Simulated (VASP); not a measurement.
Data:

```
LiC
1.0
   -1.78802     2.40152     2.65288
    1.78802    -2.40152     2.65288
    1.78802     2.40152    -2.65288
Li C
2 2
Direct
  0.73891   0.23891   0.50000
  0.26109   0.76109   0.50000
  0.86896   0.00000   0.86896
  0.13104   0.00000   0.13104
```

These are PBEsol GGA, VASP's PBE PAW potentials (set 64) (plane waves; VASP) values and carry that method's errors. Run with 650 eV cut-off, 7×7×7 Γ-centred mesh, Gaussian smearing of 0.050 eV, potentials Li_sv C.

Problem. Give the elastic stiffness tensor with the ions relaxed (GPa, in the frame of the cell).

Solution. 
|  | xx | yy | zz | yz | xz | xy |
|---|---|---|---|---|---|---|
| xx | 78.8 | 8.7 | 15.8 | 0.0 | 0.0 | 0.0 |
| yy | 8.7 | 169 | 14.0 | 0.0 | 0.0 | 0.0 |
| zz | 15.8 | 14.0 | 87.4 | 0.0 | 0.0 | 0.0 |
| yz | 0.0 | 0.0 | 0.0 | 23.1 | 0.0 | 0.0 |
| xz | 0.0 | 0.0 | 0.0 | 0.0 | 26.4 | 0.0 |
| xy | 0.0 | 0.0 | 0.0 | 0.0 | 0.0 | 17.2 |

Problem. What does the run give for the Hill bulk modulus, Hill shear modulus, Young's modulus, Poisson's ratio?

Solution. 
| Property | Value |
|---|---|
| Hill bulk modulus | 43.8 GPa |
| Hill shear modulus | 300 kbar |
| Young's modulus | 733 kbar |
| Poisson's ratio | 0.221 |

The structure comes from a computed database's LiC entry (Immm); how it stands against other phases isn't given here. It was relaxed first.
